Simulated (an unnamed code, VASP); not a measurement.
# Ti16Sb in two plane-wave programs, part 2 of 3

Aim: how closely do two programs agree when they are given the same cell, functional and k mesh? Of the first pair: The cell is taken from a series of runs on this material, whose earlier steps may have relaxed, scaled, displaced or heated it; both programs get it as it stands.

VASP 6.6.1 and the unnamed code.

So far: Set-up; VASP: single point, PBE, pair 1.

**3. The unnamed code: single point, PBE, pair 1**

Level of this step: the unnamed code beside VASP: Kohn-Sham DFT, plane waves, PBE (unnamed code).

The unnamed code runs on its default PAW (the set named soft_2) files.

The same cell, functional, mesh and smearing now go to the unnamed code, which takes its cutoff from its data sets.

input.yaml reads:

```yaml
crystal:
  lattice:
    - [5.88, 0.0, 0.0]
    - [2.94, 5.0922293743, 0.0]
    - [0.0, 0.0, 23.725]
  atoms:
    - { symbol: Sb, position: [0.33412588, 0.3333296339, 0.7002661348] }
    - { symbol: Ti, position: [6.0057e-06, -4.336e-07, 0.6146876458] }
    - { symbol: Ti, position: [0.4977257338, 0.0044962355, 0.606542731] }
    - { symbol: Ti, position: [0.0046117995, 0.4976791204, 0.6065855491] }
    - { symbol: Ti, position: [0.4977962833, 0.4978185892, 0.6065004441] }
    - { symbol: Ti, position: [0.8379889781, 0.3241958822, 0.5160774435] }
    - { symbol: Ti, position: [0.3332915757, 0.3333325425, 0.5120543309] }
    - { symbol: Ti, position: [0.8379270394, 0.8378388413, 0.5160995634] }
    - { symbol: Ti, position: [0.3241623789, 0.8379616397, 0.5160545954] }
    - { symbol: Ti, position: [0.0, 0.0, 0.414120126] }
    - { symbol: Ti, position: [0.5, 0.0, 0.414120126] }
    - { symbol: Ti, position: [0.0, 0.5, 0.414120126] }
    - { symbol: Ti, position: [0.5, 0.5, 0.414120126] }
    - { symbol: Ti, position: [0.833333333, 0.333333333, 0.316122234] }
    - { symbol: Ti, position: [0.333333333, 0.333333333, 0.316122234] }
    - { symbol: Ti, position: [0.833333333, 0.833333333, 0.316122234] }
    - { symbol: Ti, position: [0.333333333, 0.833333333, 0.316122234] }
kpoints:
  mp_grid: { grid: [6, 6, 1] }
scf:
  occupations: { method: fermi_dirac, width: 0.05 }
  n_extra_bands: 20
hamiltonian:
  xc: pbe
  pseudopotentials: { kind: paw }
output:
  forces: true
  write_potential: true
  volumetric_format: []
  efg: { contact_densities: true }
  dos:
    projected:
      site_lists:
        adsorbate: [0]
        layer_1: [1, 2, 3, 4]
        layer_2: [5, 6, 7, 8]
        layer_3: [9, 10, 11, 12]
        other_layers: [13, 14, 15, 16]
    de: 0.05
    e_range: [-30, 12]
    method: { smearing: { sigma: 0.15, scheme: gaussian } }
  eigenstates:
    kpoints:
      - [0.33333333, -0.33333333, 0.0]
      - [0.25, -0.375, 0.0]
      - [0.16666667, -0.41666667, 0.0]
      - [0.08333333, -0.45833333, 0.0]
      - [0.0, 0.5, 0.0]
      - [-0.08333333, 0.45833333, 0.0]
      - [-0.16666667, 0.41666667, 0.0]
      - [-0.25, 0.375, 0.0]
      - [-0.33333333, 0.33333333, 0.0]
      - [-0.41666667, 0.29166667, 0.0]
      - [0.5, 0.25, 0.0]
      - [0.41666667, 0.20833333, 0.0]
      - [0.33333333, 0.16666667, 0.0]
      - [0.25, 0.125, 0.0]
      - [0.16666667, 0.08333333, 0.0]
      - [0.08333333, 0.04166667, 0.0]
      - [0.0, 0.0, 0.0]
      - [0.07142857, 0.0, 0.0]
      - [0.14285714, 0.0, 0.0]
      - [0.21428571, 0.0, 0.0]
      - [0.28571429, 0.0, 0.0]
      - [0.35714286, 0.0, 0.0]
      - [0.42857143, 0.0, 0.0]
      - [0.5, 0.0, 0.0]
      - [-0.42857143, 0.0, 0.0]
      - [-0.35714286, 0.0, 0.0]
      - [-0.28571429, 0.0, 0.0]
      - [-0.21428571, 0.0, 0.0]
      - [-0.14285714, 0.0, 0.0]
      - [-0.07142857, 0.0, 0.0]
      - [0.04166667, 0.08333333, 0.0]
      - [0.08333333, 0.16666667, 0.0]
      - [0.125, 0.25, 0.0]
      - [0.16666667, 0.33333333, 0.0]
      - [0.20833333, 0.41666667, 0.0]
      - [0.25, 0.5, 0.0]
      - [0.29166667, -0.41666667, 0.0]
    e_range: [-8.0, 4.0]
    unfold:
      supercell_matrix: [[2, 0, 0], [0, 2, 0], [0, 0, 1]]
      layers:
        axis: 3
        edges: [0.147524, 0.439603, 0.439703, 0.561442, 0.561542, 0.868863]
efield:
  axis: 3
  dipole_correction: true
```

Run with:

```
dft run input.yaml --threads 8 --pin off --max-ram 20480MiB --backend cpu --events-out ev --progress --plain --runs-dir out
```

Numbers of over 12 decimals in the logs are rounded to 6 here.

Output:

```text
scf.n_extra_bands = 20 over 104 filled bands (N_el = 207.0): the run solves 124 bands
Sb: output.efg is read without spin–orbit coupling, which moves field gradients at and beside such atoms by some per cent and up to a factor of two; PAW files take it under magnetization.noncollinear and magnetization.spin_orbit
Engine: dft, aarch64-unknown-linux-gnu
Pseudopotentials: kind: paw
Pseudopotential: Sb, paw, valence charge 15, recommended cutoff 420 eV (normal), Sb.paw
Pseudopotential: Ti, paw, valence charge 12, recommended cutoff 420 eV (normal), Ti.paw
Functional definition: PBE
  parameter kappa = 0.804
  parameter beta = 0.066725
  exchange = pbe_x(kappa = kappa, mu = beta*pi^2/3)
  correlation = pbe_c(beta = beta)
Crystal: 17 atoms, lattice volume = 710.381 Å³
Basis set: ecut = 420 eV, 13831 PW (Γ), exchange–correlation on 80×80×320 points (8 copies of the dense FFT grid, shifted against one another)
Bands: 124, of which v1, the nominal top of the filled ones, is band 104 counted from 1 (103 counted from 0)
Symmetry: 1 space group operations
Space group: P1 (ITA 1), of the structure as read, at distance tolerance 8.9e-5 Å
k-points: 20 of 36 (time reversal used)
Non-local potential: Sb, projectors of the file, l = 0: 2, l = 1: 2, l = 2: 2, l = 3: 2
Non-local potential: Ti, projectors of the file, l = 0: 3, l = 1: 2, l = 2: 3, l = 3: 1
PAW form: soft (Blöchl's): semilocal exchange-correlation on the pseudo side does not see the compensation charge
PAW one-centre angular grid: Sb, 590 points (default); XC on 64 Gauss nodes
PAW one-centre angular grid: Ti, 590 points (default); XC on 64 Gauss nodes
Initial density: superposition of atomic densities (neutral atoms: chi_scale 0, normalization atom), corrected by the library's trained network
Initial wavefunctions: pseudopotential atomic-orbital guess
Functional: x = pbe(κ = 0.804, μ = 0.219515), c = pbe(β = 0.066725)
SCF iter   1: F=—  HF=-46473.513893 eV  |F-HF|=—  |Δ(HF+E_count)|=         —  Δρ=6.65e-3  dr2=1.45e0  ethr=1.77e-3  p=-0.102 e·Å  D=-2.60e-2 V/Å  ΔV_dip=0.62 eV  dr2_dipole=1.70e-2  V_vac-E_F(+/−)=4.75/4.15 eV  ⟨swp⟩=9.6  Hψ=11400  notcnv=0
efield: sawtooth ramp at fractional position 0.9582 (placed from the atoms, in the widest stretch of the axis that holds none; the zero of the levels goes with the place), width 0.1000; the density the first Hamiltonian is built on has a dipole p = -0.102 e·Å; the dipole correction subtracts the counter field D = -2.60e-2 V/Å, which shifts the + side's vacuum level by +0.62 eV against the − side's; the planar-averaged density in the ramp window peaks in size at 1.8e-4 e/Å³
preconditioner: auto → LDOS  [metal: Δε(μ)=0.026 eV  Ē_g=2.366 eV  σ=0.050 eV  W_gap=0.13  n_scr=124 (ndim 8)  ℏωp=11.6 eV  f_vac=0.495  D(μ)=28.42/eV (n_scr^D=266)  β→1.0]
SCF iter   2: F=—  HF=-46473.460229 eV  |F-HF|=—  |Δ(HF+E_count)|=   5.37e-2  Δρ=3.25e-3  dr2=2.92e-1  ethr=7.02e-4  p=-0.028 e·Å  D=-7.13e-3 V/Å  ΔV_dip=0.17 eV  dr2_dipole=6.74e-2  V_vac-E_F(+/−)=4.55/4.38 eV  ⟨swp⟩=3.4  Hψ=4044  notcnv=0
SCF iter   3: F=—  HF=-46473.442458 eV  |F-HF|=—  |Δ(HF+E_count)|=   1.78e-2  Δρ=7.28e-4  dr2=1.00e-2  ethr=1.41e-4  p=-0.053 e·Å  D=-1.36e-2 V/Å  ΔV_dip=0.32 eV  dr2_dipole=2.26e-4  V_vac-E_F(+/−)=4.70/4.38 eV  ⟨swp⟩=3.0  Hψ=3615  notcnv=0
SCF iter   4: F=—  HF=-46473.442807 eV  |F-HF|=—  |Δ(HF+E_count)|=   3.49e-4  Δρ=3.74e-4  dr2=2.32e-3  ethr=4.84e-6  p=-0.050 e·Å  D=-1.28e-2 V/Å  ΔV_dip=0.30 eV  dr2_dipole=2.87e-5  V_vac-E_F(+/−)=4.73/4.42 eV  ⟨swp⟩=3.2  Hψ=4301  notcnv=0
SCF iter   5: F=—  HF=-46473.442726 eV  |F-HF|=—  |Δ(HF+E_count)|=   8.16e-5  Δρ=1.26e-4  dr2=2.19e-4  ethr=1.12e-6  p=-0.047 e·Å  D=-1.19e-2 V/Å  ΔV_dip=0.28 eV  dr2_dipole=1.04e-5  V_vac-E_F(+/−)=4.71/4.43 eV  ⟨swp⟩=2.0  Hψ=3456  notcnv=0
SCF iter   6: F=—  HF=-46473.442818 eV  |F-HF|=—  |Δ(HF+E_count)|=   9.20e-5  Δρ=5.43e-5  dr2=3.64e-5  ethr=1.06e-7  p=-0.045 e·Å  D=-1.16e-2 V/Å  ΔV_dip=0.27 eV  dr2_dipole=1.95e-7  V_vac-E_F(+/−)=4.72/4.44 eV  ⟨swp⟩=2.1  Hψ=3382  notcnv=0
SCF iter   7: F=—  HF=-46473.442831 eV  |F-HF|=—  |Δ(HF+E_count)|=   1.30e-5  Δρ=1.94e-5  dr2=3.16e-6  ethr=1.76e-8  p=-0.045 e·Å  D=-1.14e-2 V/Å  ΔV_dip=0.27 eV  dr2_dipole=2.50e-10  V_vac-E_F(+/−)=4.71/4.44 eV  ⟨swp⟩=2.4  Hψ=3309  notcnv=0
SCF iter   8: F=—  HF=-46473.442834 eV  |F-HF|=—  |Δ(HF+E_count)|=   3.45e-6  Δρ=7.55e-6  dr2=9.59e-7  ethr=1.53e-9  p=-0.044 e·Å  D=-1.13e-2 V/Å  ΔV_dip=0.27 eV  dr2_dipole=1.12e-7  V_vac-E_F(+/−)=4.71/4.45 eV  ⟨swp⟩=2.9  Hψ=3676  notcnv=0
SCF iter   9: F=-46473.442834 eV  HF=-46473.442834 eV  |F-HF|=4.67e-8  |Δ(HF+E_count)|=   2.81e-7  Δρ=2.68e-6  dr2=8.88e-8  ethr=4.83e-11  p=-0.044 e·Å  D=-1.13e-2 V/Å  ΔV_dip=0.27 eV  dr2_dipole=6.33e-9  V_vac-E_F(+/−)=4.71/4.45 eV  ⟨swp⟩=14.9  Hψ=20493  notcnv=0
[...]
E_aug_tail   = 0.001894  (compensation charges beyond the density's cutoff)
  E_efield     = 0.000253  (sawtooth field / dipole correction)
  E_vefield    = -1.535081  (∫n·V_field dr)
  E_ewald      = 66126.306261
  E_smearing   = -0.237367  (= −TS)
  E_closure    = 0.000000  (closes the sum)
  Σ components = -46473.442834   (vs F -46473.442834, Δ=0.00e0)
--- Forces (eV/Å), atoms counted from 1 ---
  atom   1  Sb    -0.00241189    -0.00001018    -0.01533113
  atom   2  Ti     0.00018206    -0.00002761     0.00160708
  atom   3  Ti     0.00050314     0.01430404     0.00056540
  atom   4  Ti     0.01308709    -0.00722650     0.00104646
  atom   5  Ti    -0.01172775    -0.00702197     0.00003611
  atom   6  Ti    -0.00034730    -0.00495679     0.00125723
  atom   7  Ti     0.00044534     0.00001132    -0.00002523
  atom   8  Ti     0.00443898     0.00273708     0.00103265
  atom   9  Ti    -0.00420440     0.00219998     0.00161667
  atom  10  Ti    -0.00073373    -0.00000693    -0.33004408
  atom  11  Ti     0.00036933    -0.08467763    -0.63377733
  atom  12  Ti    -0.07321317     0.04248124    -0.63308865
  atom  13  Ti     0.07345513     0.04219460    -0.63442436
  atom  14  Ti    -0.00036377     0.03459178     0.55626725
  atom  15  Ti     0.00037326     0.00000012     0.57083230
  atom  16  Ti    -0.02988402    -0.01704568     0.55635394
  atom  17  Ti     0.03002971    -0.01754982     0.55616734
  max |Σ_I F_I| component: 9.17e-5 eV/Å
--- PAW observables at the nuclei: V_zz in 10²¹ V/m², potentials from the cell's mean, atoms counted from 1 ---
  atom   1  Sb V_zz =   -27.261402   η = 0.0045   by run symmetry: allowed
            electrostatic potential = -8401.542628 V   contact ρ = 1350099.230935 e/Å³
  atom   2  Ti V_zz =    +5.473211   η = 0.0027   by run symmetry: allowed
            electrostatic potential = -2520.275593 V   contact ρ = 56790.579003 e/Å³
  atom   3  Ti V_zz =    -4.875289   η = 0.8598   by run symmetry: allowed
            electrostatic potential = -2520.734785 V   contact ρ = 56790.928030 e/Å³
  atom   4  Ti V_zz =    -4.882812   η = 0.8599   by run symmetry: allowed
            electrostatic potential = -2520.733181 V   contact ρ = 56790.925879 e/Å³
  atom   5  Ti V_zz =    -4.867816   η = 0.8597   by run symmetry: allowed
            electrostatic potential = -2520.736366 V   contact ρ = 56790.930184 e/Å³
  atom   6  Ti V_zz =    +2.146785   η = 0.6685   by run symmetry: allowed
            electrostatic potential = -2520.900252 V   contact ρ = 56791.732528 e/Å³
  atom   7  Ti V_zz =    +1.774429   η = 0.0031   by run symmetry: allowed
            electrostatic potential = -2521.005724 V   contact ρ = 56792.028266 e/Å³
  atom   8  Ti V_zz =    +2.146677   η = 0.6673   by run symmetry: allowed
            electrostatic potential = -2520.899708 V   contact ρ = 56791.729363 e/Å³
  atom   9  Ti V_zz =    +2.146913   η = 0.6696   by run symmetry: allowed
            electrostatic potential = -2520.900740 V   contact ρ = 56791.735654 e/Å³
  atom  10  Ti V_zz =    +1.015810   η = 0.0006   by run symmetry: allowed
            electrostatic potential = -2520.866789 V   contact ρ = 56791.233296 e/Å³
  atom  11  Ti V_zz =    +1.425722   η = 0.1122   by run symmetry: allowed
            electrostatic potential = -2520.867108 V   contact ρ = 56791.307288 e/Å³
  atom  12  Ti V_zz =    +1.422822   η = 0.1122   by run symmetry: allowed
            electrostatic potential = -2520.867209 V   contact ρ = 56791.306874 e/Å³
  atom  13  Ti V_zz =    +1.428646   η = 0.1123   by run symmetry: allowed
            electrostatic potential = -2520.867013 V   contact ρ = 56791.307673 e/Å³
  atom  14  Ti V_zz =    +2.334928   η = 0.0200   by run symmetry: allowed
            electrostatic potential = -2520.514936 V   contact ρ = 56791.882669 e/Å³
  atom  15  Ti V_zz =    +2.555176   η = 0.0001   by run symmetry: allowed
            electrostatic potential = -2520.504128 V   contact ρ = 56791.926594 e/Å³
  atom  16  Ti V_zz =    +2.334007   η = 0.0199   by run symmetry: allowed
            electrostatic potential = -2520.514965 V   contact ρ = 56791.882636 e/Å³
  atom  17  Ti V_zz =    +2.335865   η = 0.0201   by run symmetry: allowed
            electrostatic potential = -2520.514903 V   contact ρ = 56791.882701 e/Å³
--- Band table (eV; the first three rows and the last of 20) ---
  k-point 0: bands = [... 100 lower, 3.3548, 3.3554, 3.4467, 3.5802, 3.7005, 3.7787, 3.7794, 3.8328, ... 16 higher]
  k-point 1: bands = [... 100 lower, 3.3125, 3.3161, 3.3421, 3.4328, 3.5075, 3.6021, 3.6777, 3.7065, ... 16 higher]
  k-point 2: bands = [... 100 lower, 3.0364, 3.1294, 3.1350, 3.1786, 3.2491, 3.3270, 3.3608, 3.3952, ... 16 higher]
  k-point 19: bands = [... 100 lower, 2.8189, 2.8490, 2.8717, 3.0033, 3.0976, 3.1342, 3.2131, 3.2490, ... 16 higher]
```

Elapsed: 2.1 min, on 8 threads of Arm Neoverse V1, shared host; peak memory 5.3 GiB.

In the SCF lines HF is the Harris–Foulkes energy and dr2 the Hartree energy of the density residual, in eV; the loop may stop once dr2 is under the threshold and the program's other checks hold. Hψ counts applications of the Hamiltonian.

**4. Differences**

Known differences besides the potentials themselves: the data sets hold 207 valence electrons in the unnamed code (on its default PAW (the set named soft_2) files) and 197 in VASP; the cutoff is 420 eV in the unnamed code and 400 eV in VASP. Total energies have different zeros and are not compared.

Compared:

```tsv
quantity	unnamed code	VASP	difference
work function, lower of the two faces (eV)	4.45	4.45	0.00
work function, higher of the two faces (eV)	4.71	4.72	0.00
```

Forces on 9 of the 17 atoms, those with the largest forces and the largest differences (eV/Å; atoms numbered as in POSCAR):

```tsv
atom	unnamed code x, y, z	VASP x, y, z
Ti6	0.000, -0.005, 0.001	0.000, -0.008, -0.006
Ti9	-0.004, 0.002, 0.002	-0.006, 0.004, -0.006
Ti11	0.000, -0.085, -0.634	0.000, -0.084, -0.633
Ti12	-0.073, 0.042, -0.633	-0.073, 0.042, -0.632
Ti13	0.073, 0.042, -0.634	0.073, 0.042, -0.633
Ti14	0.000, 0.035, 0.556	0.000, 0.035, 0.564
Ti15	0.000, 0.000, 0.571	0.000, 0.000, 0.579
Ti16	-0.030, -0.017, 0.556	-0.030, -0.017, 0.564
Ti17	0.030, -0.018, 0.556	0.030, -0.018, 0.564
```

The forces differ by 3.4 meV/Å r.m.s., which is 1.5 % of the r.m.s. force of 0.227 eV/Å (both taken over all components). Where the cell holds vacuum, a pressure given here is an average over it and none of the material.

**5. The unnamed code: relaxation, PBE**

The two programs are compared at the cell with which this relaxation starts, whose forces are those of its first step.

The structure compared here is the start of the unnamed-code relaxation; VASP solves that cell, so the two are compared at the walk's first step.

input.yaml reads:

```yaml
crystal:
  lattice:
    - [5.88, 0.0, 0.0]
    - [2.94, 5.0922293743, 0.0]
    - [0.0, 0.0, 23.725]
  atoms:
    - { symbol: Sb, position: [0.335067821, 0.333333333, 0.683877766] }
    - { symbol: Ti, position: [0.0, 0.0, 0.610115911] }
    - { symbol: Ti, position: [0.5, 0.0, 0.610115911] }
    - { symbol: Ti, position: [0.0, 0.5, 0.610115911] }
    - { symbol: Ti, position: [0.5, 0.5, 0.610115911] }
    - { symbol: Ti, position: [0.833333333, 0.333333333, 0.512118019] }
    - { symbol: Ti, position: [0.333333333, 0.333333333, 0.512118019] }
    - { symbol: Ti, position: [0.833333333, 0.833333333, 0.512118019] }
    - { symbol: Ti, position: [0.333333333, 0.833333333, 0.512118019] }
    - { symbol: Ti, position: [0.0, 0.0, 0.414120126] }
    - { symbol: Ti, position: [0.5, 0.0, 0.414120126] }
    - { symbol: Ti, position: [0.0, 0.5, 0.414120126] }
    - { symbol: Ti, position: [0.5, 0.5, 0.414120126] }
    - { symbol: Ti, position: [0.833333333, 0.333333333, 0.316122234] }
    - { symbol: Ti, position: [0.333333333, 0.333333333, 0.316122234] }
    - { symbol: Ti, position: [0.833333333, 0.833333333, 0.316122234] }
    - { symbol: Ti, position: [0.333333333, 0.833333333, 0.316122234] }
kpoints:
  mp_grid: { grid: [6, 6, 1] }
scf:
  occupations: { method: fermi_dirac, width: 0.05 }
  n_extra_bands: 14
hamiltonian:
  xc: pbe
  pseudopotentials: { kind: paw }
output:
  forces: true
  write_potential: true
  volumetric_format: []
efield:
  axis: 3
  dipole_correction: true
relax:
  f_tol: 0.03
  max_steps: 45
  constraints: [{ sites: [9, 10, 11, 12, 13, 14, 15, 16] }]
```

Output:

```text
[...]
Crystal: 17 atoms, lattice volume = 710.381 Å³
Basis set: ecut = 420 eV, 13831 PW (Γ), exchange–correlation on 80×80×320 points (8 copies of the dense FFT grid, shifted against one another)
Bands: 118, of which v1, the nominal top of the filled ones, is band 104 counted from 1 (103 counted from 0)
Symmetry: 1 space group operations
[...]
- { symbol: Ti, position: [0.837927, 0.837839, 0.516100] }
    - { symbol: Ti, position: [0.324162, 0.837962, 0.516055] }
[...]
- { symbol: Ti, position: [0.833333333, 0.333333, 0.316122234] }
    - { symbol: Ti, position: [0.333333333, 0.333333, 0.316122234] }
    - { symbol: Ti, position: [0.833333, 0.833333, 0.316122234] }
    - { symbol: Ti, position: [0.333333, 0.833333, 0.316122234] }
[key lines of the parts left out:]
SCF converged after 7 iterations
Free energy (F): -46473.442835 eV
Fermi energy:    3.161045 eV
Dipole field:    D = -0.011313 V/Å  (p = -0.044412 e·Å, saw-weighted, corrected)
Work function:   Φ+ = 4.7150 eV   Φ− = 4.4465 eV
```

It took 2.2 min on 8 threads of Arm Neoverse V1, shared host; peak memory 3.5 GiB.

[end of part 2 of 3]

[Lines on the potential files, build, host, timing and source positions are cut from VASP's logs without a mark.]

[Logs are printed without paths, hosts, clocks, repeated set-up lines and the standing remarks that a program may print on its own settings, such as how far it seeks lower states.]

[Hosts, paths, dates, database ids (printed as entryN), source tags and the programs' standing remarks are cut or masked in the printed files.]

[VASP runs that did not converge can be left out without a line of their own.]
